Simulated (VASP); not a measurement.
All values below come from PBE GGA, VASP's PBE PAW potentials (set 64) (plane waves; VASP).

Gaps are without spin-orbit coupling.

The volume per atom is 38.63 Å³/atom. The band gap (over mesh and band path) comes out as 3.61 eV and the smallest direct gap (over mesh and band path) is 3.70 eV. The Hill bulk modulus comes out as 7.6 GPa and the Hill shear modulus is 4.2 GPa.

Problem. Which relaxed crystal gives these values?
A. SiC, P6_3mc (186)
B. MgI2, P-3m1 (164)
C. RuSi, P2_13 (198)
D. CdS, F-43m (216)

Solution. B, MgI2, P-3m1 (164)
